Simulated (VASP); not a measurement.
## A vacancy on the Ba site in Ba2BiSb2

How easily does a vacancy on the Ba site form in Ba2BiSb2? The host is relaxed first, then a supercell is run with and without the defect. The start is a cell from a database of measured crystal structures.

Main program and level: VASP 6.6.1; LDA; plane waves and PAW (Bi, Ba_sv, Sb), in the first sound run; inputs show where later runs differ.

## Step 1: The host crystal

It takes space group Immm (No. 71, orthorhombic). Conventional cell: a = 4.803 Å, b = 7.688 Å, c = 9.900 Å, α = 90.00°, β = 90.00°, γ = 90.00°. Nearest to Bi lie 4 Sb at 3.32 Å and 4 Ba at 3.67 Å. Nearest to Ba lie 6 Sb at 3.59 to 3.60 Å and 2 Bi at 3.67 Å. Nearest to Sb lie 1 Sb at 3.10 Å and 2 Bi at 3.32 Å and 6 Ba at 3.59 to 3.60 Å. Farther neighbours are not listed.

## Step 2: Relaxing the host crystal

First cell and atoms are relaxed at a raised cutoff, so that later runs start from this functional's own cell.

INCAR reads:

```
SYSTEM = Ba2BiSb2
PREC = Accurate
ENCUT = 350
EDIFF = 1E-06
NELM = 120
ISMEAR = 1
SIGMA = 0.15
LREAL = .FALSE.
ALGO = Normal
GGA = CA
NBANDS = 23
LORBIT = 11
LWAVE = .FALSE.
LCHARG = .FALSE.
KPAR = 4
LASPH = .TRUE.
IBRION = 2
NSW = 40
ISIF = 3
EDIFFG = -0.02
POTIM = 0.4
```

POSCAR reads:

```
Ba2BiSb2
1.0
   -2.4013000000      3.8439000000      4.9500000000
    2.4013000000     -3.8439000000      4.9500000000
    2.4013000000      3.8439000000     -4.9500000000
Bi Ba Sb
1 2 2
Direct
    0.0000000000      0.0000000000      0.0000000000
    0.2797900000      0.7797900000      0.5000000000
    0.7202100000      0.2202100000      0.5000000000
    0.2984000000      0.5000000000      0.7984000000
    0.7016000000      0.5000000000      0.2016000000
```

KPOINTS reads:

```
Automatic mesh
0
Gamma
6 6 6
0 0 0
```

PAW data sets: Bi, Ba_sv and Sb (LDA family, release 64).

On the command line:

```sh
mpirun -np 4 vasp_std
```

The log of the run:

```text
[banner, memory and clock lines left out]
running    4 mpi-ranks, on    1 nodes
 distrk:  each k-point on    1 cores,    4 groups
 distr:  one band on    1 cores,    1 groups

 POSCAR found type information on POSCAR BiBaSb
 POSCAR found :  3 types and       5 ions
 LDA part: xc-table for (Slater(with rela. corr.)+CA(PZ))
 , standard interpolation
 POSCAR, INCAR and KPOINTS ok, starting setup
 FFT: planning ... GRIDC
 FFT: planning ... GRID_SOFT
 FFT: planning ... GRID
 WAVECAR not read
 entering main loop
       N       E                     dE             d eps       ncg     rms          rms(c)
DAV:   1     0.193849112708E+03    0.19385E+03   -0.10695E+04  2116   0.898E+02
DAV:   2    -0.798402866580E+01   -0.20183E+03   -0.19730E+03  2914   0.207E+02
DAV:   3    -0.226860693838E+02   -0.14702E+02   -0.14582E+02  2894   0.619E+01
DAV:   4    -0.232491311789E+02   -0.56306E+00   -0.56248E+00  3331   0.106E+01
DAV:   5    -0.232577229690E+02   -0.85918E-02   -0.85914E-02  2845   0.139E+00    0.590E+00
DAV:   6    -0.230845292610E+02    0.17319E+00   -0.27856E-01  2951   0.220E+00    0.337E+00
DAV:   7    -0.230506735596E+02    0.33856E-01   -0.14890E-01  2678   0.164E+00    0.878E-01
DAV:   8    -0.230479796706E+02    0.26939E-02   -0.21526E-02  3319   0.642E-01    0.208E-01
DAV:   9    -0.230479444948E+02    0.35176E-04   -0.19743E-03  2707   0.198E-01    0.760E-02
DAV:  10    -0.230479517538E+02   -0.72591E-05   -0.21656E-04  2959   0.649E-02    0.138E-02
DAV:  11    -0.230479559355E+02   -0.41817E-05   -0.24562E-05  2769   0.214E-02    0.119E-02
DAV:  12    -0.230479559122E+02    0.23359E-07   -0.43510E-06  2372   0.946E-03
   1 F= -.23047956E+02 E0= -.23048358E+02  d E =-.230480E+02
 curvature:   0.00 expect dE= 0.000E+00 dE for cont linesearch  0.000E+00
 trial: gam= 0.00000 g(F)=  0.436E-05 g(S)=  0.125E+00 ort = 0.000E+00 (trialstep = 0.100E+01)
 search vector abs. value=  0.125E+00
 bond charge predicted
       N       E                     dE             d eps       ncg     rms          rms(c)
DAV:   1    -0.234638339370E+02   -0.41588E+00   -0.11205E+01  2158   0.188E+01    0.278E+00
DAV:   2    -0.232098738596E+02    0.25396E+00   -0.59423E-01  2818   0.450E+00    0.140E+00
DAV:   3    -0.231097753005E+02    0.10010E+00   -0.42972E-01  2679   0.355E+00    0.347E-01
DAV:   4    -0.231129077645E+02   -0.31325E-02   -0.26694E-02  3080   0.665E-01    0.236E-01
DAV:   5    -0.231139879839E+02   -0.10802E-02   -0.22585E-03  2953   0.184E-01    0.104E-01
DAV:   6    -0.231142831467E+02   -0.29516E-03   -0.62010E-04  3003   0.111E-01    0.514E-02
DAV:   7    -0.231141978752E+02    0.85271E-04   -0.28298E-04  2594   0.718E-02    0.214E-02
DAV:   8    -0.231141927334E+02    0.51418E-05   -0.98939E-05  3305   0.325E-02    0.606E-03
DAV:   9    -0.231141922815E+02    0.45195E-06   -0.94013E-06  2555   0.128E-02
   2 F= -.23114192E+02 E0= -.23114353E+02  d E =-.662364E-01
[...]
3 F= -.23114234E+02 E0= -.23114384E+02  d E =-.662781E-01
[...]
4 F= -.23116945E+02 E0= -.23116876E+02  d E =-.271076E-02
[...]
5 F= -.23117806E+02 E0= -.23117550E+02  d E =-.357206E-02
[...]
6 F= -.23117842E+02 E0= -.23117545E+02  d E =-.360811E-02
[...]
7 F= -.23117827E+02 E0= -.23117520E+02  d E =-.359267E-02
 curvature:  -1.24 expect dE=-0.150E-03 dE for cont linesearch -0.277E-06
 ZBRENT: bracketing found
 ZBRENT: accuracy reached
 trial: gam= 0.04229 g(F)=  0.534E-04 g(S)=  0.676E-04 ort =-0.288E-04 (trialstep = 0.121E+01)
 search vector abs. value=  0.125E-03
 bond charge predicted
       N       E                     dE             d eps       ncg     rms          rms(c)
DAV:   1    -0.231180346486E+02   -0.20796E-03   -0.77776E-03  2284   0.446E-01    0.391E-02
DAV:   2    -0.231179969814E+02    0.37667E-04   -0.23448E-04  2683   0.818E-02    0.210E-02
DAV:   3    -0.231179757828E+02    0.21199E-04   -0.36951E-05  2662   0.320E-02    0.519E-03
DAV:   4    -0.231179751017E+02    0.68108E-06   -0.29689E-06  2330   0.923E-03
   8 F= -.23117975E+02 E0= -.23117612E+02  d E =-.148408E-03
 ZBRENT: can't locate minimum, use default step
 trial-energy change:   -0.000148  1 .order   -0.000131   -0.000145   -0.000118
 step:   4.8345(harm=  6.5681)  dis= 0.00418  next Energy=   -23.118220 (dE=-0.393E-03)
 reached required accuracy - stopping structural energy minimisation
```

The job ended after 74 s (4 MPI ranks of Intel Xeon 6975P-C (Granite Rapids), shared host; peak memory 1.2 GiB; 4.8 min of CPU time).

Lines that name or quote the potential files are left out of all logs, and their timing lines are given in words.

OUTCAR, selected parts (step 2):

```text
ion  position               nearest neighbor table
   1  0.000  0.000  0.000-   4 3.32   5 3.32   4 3.32   5 3.32   2 3.67   3 3.67   3 3.67   2 3.67

  LATTYP: Found a body centered orthorhombic cell.
 ALAT       =     4.8026000000
 B/A-ratio  =     1.6007579228
 C/A-ratio  =     2.0613834173

 Subroutine GETGRP returns: Found  8 space group operations
 (whereof  8 operations were pure point group operations)

The static configuration has the point symmetry D_2h.

 Found     46 irreducible k-points:

   k-points           NKPTS =     46   k-points in BZ     NKDIM =     46   number of bands    NBANDS=     23

   dimension x,y,z NGX =    42 NGY =   42 NGZ =   42
   dimension x,y,z NGXF=    84 NGYF=   84 NGZF=   84

   ENCUT  =  350.0 eV  25.72 Ry    5.07 a.u.  10.24 10.24 10.24*2*pi/ulx,y,z

   NELECT =      35.0000    total number of electrons

 k-points in reciprocal lattice and weights: Automatic mesh
   0.00000000  0.00000000  0.00000000       0.005
   0.16666667  0.00000000  0.00000000       0.019
   0.33333333  0.00000000  0.00000000       0.019
   0.50000000  0.00000000  0.00000000       0.009
  -0.00000000  0.16666667  0.00000000       0.019
   0.16666667  0.16666667  0.00000000       0.037
   0.33333333  0.16666667  0.00000000       0.037
   0.50000000  0.16666667  0.00000000       0.037
  -0.33333333  0.16666667  0.00000000       0.037
[...]
-0.33333333 -0.33333333  0.33333333       0.009
   0.50000000  0.50000000  0.50000000       0.005

 average (electrostatic) potential at core
       1 -62.7776       2 -34.3861       3 -34.3861       4 -88.2355       5 -88.2355

 E-fermi :   4.8022

 k-point     1 :       0.0000    0.0000    0.0000
  band No.  band energies     occupation
    ...
     14       2.8275      2.00000
     15       3.0928      2.00000
     16       3.9476      2.00000
     17       4.0634      2.00000
     18       4.1904      2.00000
     19       4.8897      0.17562
     20       6.0322     -0.00000
     21       7.2051     -0.00000
     22       7.4457     -0.00000
     23       8.2674      0.00000

 k-point     2 :       0.1667    0.0000    0.0000
  band No.  band energies     occupation
    ...
     14       2.7306      2.00000
     15       2.9360      2.00000
     16       3.8506      2.00000
     17       4.1107      2.00000
     18       4.5042      2.01666
     19       5.2331     -0.00038
     20       6.0133     -0.00000
     21       6.8412     -0.00000
     22       7.2116     -0.00000
     23       8.2611      0.00000

 k-point     3 :       0.3333    0.0000    0.0000
  band No.  band energies     occupation
    ...
     13       2.1922      2.00000
     14       2.4753      2.00000
     15       2.6865      2.00000
     16       3.5384      2.00000
     17       4.3425      2.00013
     18       5.0031     -0.06750
     19       5.4953     -0.00000
     20       6.1670     -0.00000
     21       6.4050     -0.00000
     22       7.2301     -0.00000
    ...

  Total        0.0570355     -0.0251389     -0.0370174      0.0000000      0.0000000      0.0000000
  in kB        0.5255916     -0.2316596     -0.3411216      0.0000000      0.0000000      0.0000000
  external PRESSURE =      -0.0157299 kB  Pullay stress =       0.0000000 kB

  energy-cutoff  :      350.00
  volume of cell :      173.86
      direct lattice vectors                 reciprocal lattice vectors
    -2.358033933  3.727313092  4.945397178     0.000000000  0.134144889  0.101104114
     2.358033933 -3.727313092  4.945397178     0.212041054  0.000000000  0.101104114
     2.358033933  3.727313092 -4.945397178     0.212041054  0.134144889  0.000000000

 POSITION                                       TOTAL-FORCE (eV/Angst)
 -----------------------------------------------------------------------------------
     -0.00000      0.00000      0.00000         0.000000      0.000000      0.000000
      2.35803     -0.00000      2.76942        -0.000000      0.000000      0.016449
      0.00000      3.72731      2.17597         0.000000     -0.000000     -0.016449
      2.35803      2.22142     -0.00000        -0.000000     -0.016366      0.000000
      0.00000      1.50589      4.94540         0.000000      0.016366      0.000000
 -----------------------------------------------------------------------------------
    total drift:                               -0.000000     -0.000000      0.000000

  FREE ENERGIE OF THE ION-ELECTRON SYSTEM (eV)
  ---------------------------------------------------
  free  energy   TOTEN  =       -23.1179751017 eV

  energy  without entropy=      -23.1168851932  energy(sigma->0) =      -23.11761180

 reached required accuracy - stopping structural energy minimisation

 total charge
# of ion       s       p       d       tot
------------------------------------------
    1        1.743   1.970   0.070   3.783
    2        2.012   5.578   0.368   7.957
    3        2.012   5.578   0.368   7.957
    4        1.175   1.297   0.020   2.493
    5        1.175   1.297   0.020   2.493
--------------------------------------------------
tot          8.117  15.720   0.846  24.683

[... 3 further parts left out ...]
```

This run has no spin polarisation. Its electron count is odd, so without a moment it is a metal by construction. The k-mesh is coarse for a metal. Harder data sets than Ba_sv exist (the GW ones), and pressures, volumes and forces can shift noticeably with them. The data set Bi keeps the semicore shell frozen, which is cheaper and a little less accurate. The run keeps the 8 symmetry operations of its start, so it cannot find a distortion of lower symmetry.

Step by step:

```csv
step,energy less that of the first step (eV),largest force (eV/Å),pressure (GPa),volume (Å³)
1,0.0000,0.0060,-1.93,182.76
2,-0.0662,0.0227,0.06,173.60
3,-0.0663,0.0233,0.12,173.38
4,-0.0690,0.0219,0.05,173.63
5,-0.0699,0.0216,0.00,173.83
6,-0.0699,0.0214,0.00,173.88
7,-0.0699,0.0214,-0.01,173.89
8,-0.0700,0.0164,0.00,173.86
```

```csv
"conventional cell, symmetrised",before,after,change
a (Å),4.803,4.716,-1.8 %
b (Å),7.688,7.455,-3.0 %
c (Å),9.900,9.891,-0.1 %
volume (Å³/atom),36.55,34.77,-4.9 %
```

Final coordinates:

```xyz
5
Lattice="-2.3580 3.7273 4.9454 2.3580 -3.7273 4.9454 2.3580 3.7273 -4.9454" Properties=species:S:1:pos:R:3 pbc="T T T"
Bi    0.0000    0.0000    0.0000
Ba    2.3580    0.0000    2.7694
Ba    0.0000    3.7273    2.1760
Sb    2.3580    2.2214    0.0000
Sb    0.0000    1.5059    4.9454
```

This step gave:

- electronic cycles: 48
- electrons: 35
- free energy (TOTEN): -23.12 eV
- energy at zero smearing: -23.12 eV
- Fermi energy: 4.802 eV
- labelled metallic, from the levels on this mesh: yes

The run ended after 8 ionic steps, 0.070 eV below its first step, once forces and stress met EDIFFG = -0.02.

(Part 1 of 5 ends here.)

[Lines on the potential files, build, host, timing and source positions are cut from VASP's logs without a mark.]

[Logs are printed without paths, hosts, clocks, repeated set-up lines and the standing remarks that a program may print on its own settings, such as how far it seeks lower states.]

[Hosts, paths, dates, database ids (printed as entryN), source tags and the programs' standing remarks are cut or masked in the printed files.]

[In band tables of VASP the shares of atoms and orbitals are scaled to a sum of 1 inside the atoms' spheres.]

[Runs that stopped without an error message from VASP are left out.]
